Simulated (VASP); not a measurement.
Level of theory: LDA (Ceperley-Alder, Perdew-Zunger), VASP's LDA PAW potentials (set 64) (plane waves; VASP).

A VASP calculation is set up with these files.

File POSCAR:
```
Y
1.0
  1.5313731289  -2.6524176741   0.0000000000
  1.5313731289   2.6524176741   0.0000000000
  0.0000000000   0.0000000000   5.0017895321
Y
2
Cartesian
  1.5313731289   0.8841409930   1.2504473830
  1.5313731289  -0.8841409930   3.7513421491
```

KPOINTS:
```
kpoints
0
gamma
14 14 7
0 0 0
```

INCAR:
```
! general
SYSTEM =Y
PREC   =Accurate
ENCUT  =500
LREAL  =.FALSE.
LASPH  =.TRUE.

! electronic loop
EDIFF  =1E-6
NELM   =100
ALGO   =Normal
LMAXMIX=4

! smearing
ISMEAR =1
SIGMA  =0.1

! ions
IBRION =2
NSW    =40
ISIF   =3
EDIFFG =-0.02
PSTRESS=300

! output
LWAVE  =.FALSE.
LCHARG =.FALSE.
```

POTCAR, in this order: Y_sv (LDA.64 set). Program: vasp_std.

Predict the energy per atom (σ→0, without the PV term) and band gap (on the k-mesh).

The energy per atom (σ→0) is -6.260 eV/atom and the band gap (on the k-mesh) is none (metal, semimetal or under 0.01 eV). The pressure comes out as 29.95 GPa, close to the 30 GPa that PSTRESS sets. In the last line of OSZICAR, F and E0 include the PV term, so they are enthalpies of the two-atom cell.

### OSZICAR
```
...
DAV:   6    -0.124493323425E+02    0.11983E+00   -0.36610E-01  3849   0.448E+00    0.258E+01
DAV:   7    -0.125302652281E+02   -0.80933E-01   -0.70865E-01  5168   0.518E+00    0.215E+00
DAV:   8    -0.125196775349E+02    0.10588E-01   -0.73180E-02  3637   0.217E+00    0.680E-01
DAV:   9    -0.125201359862E+02   -0.45845E-03   -0.49399E-03  3504   0.593E-01    0.199E-01
DAV:  10    -0.125200853453E+02    0.50641E-04   -0.15200E-04  4354   0.695E-02    0.230E-02
DAV:  11    -0.125200790832E+02    0.62621E-05   -0.14523E-05  3589   0.265E-02    0.165E-02
DAV:  12    -0.125200792934E+02   -0.21020E-06   -0.16706E-06  2322   0.127E-02
   1 F= -.49117550E+01 E0= -.49119503E+01  d E =-.491175E+01
```

The crystal is yttrium held in the hcp structure, which is not its stable phase at this pressure. It was relaxed first under an external pressure of 30 GPa.
